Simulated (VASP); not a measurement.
Here is the system:

```
CELL_PARAMETERS angstrom
      0.00000     2.89504     2.89504
      2.89504     0.00000     2.89504
      2.89504     2.89504     0.00000
ATOMIC_POSITIONS crystal
  Sn 0.00000 0.00000 0.00000
  Te 0.50000 0.50000 0.50000
```

All values below come from PBEsol GGA, VASP's PBE PAW potentials (set 64) (plane waves; VASP 6.6.1). Numerical set-up: 500 eV cut-off, 11×11×11 Γ-centred mesh, first-order Methfessel-Paxton smearing of 0.10 eV, potentials Sn_d Te.

Energy and stress use the plane-wave basis of the starting cell.

Task: The ions, cell shape and volume at an external pressure of 30.0 GPa are relaxed. Give the cell that the relaxation ends in.

Result: 
```
CELL_PARAMETERS angstrom
      0.00000     2.82761     2.82761
      2.82761     0.00000     2.82761
      2.82761     2.82761     0.00000
ATOMIC_POSITIONS crystal
  Sn 0.00000 0.00000 0.00000
  Te 0.50000 0.50000 0.50000
```
Space group Fm-3m (225), at a tolerance of 0.03 Å.

Task: How do energy and volume change from the first to the last step?

Result: The energy (σ→0) changes by +257.3 meV/atom and the volume by -6.8 %, in 5 ionic steps.

The compound is SnTe in the rock salt structure, which distorts at low temperature. This run relaxes it under an external pressure of 30 GPa, where real SnTe has already left rock salt for denser structures, so the cell is a hypothetical one. Symmetry was kept, so distortions that lower it aren't found.
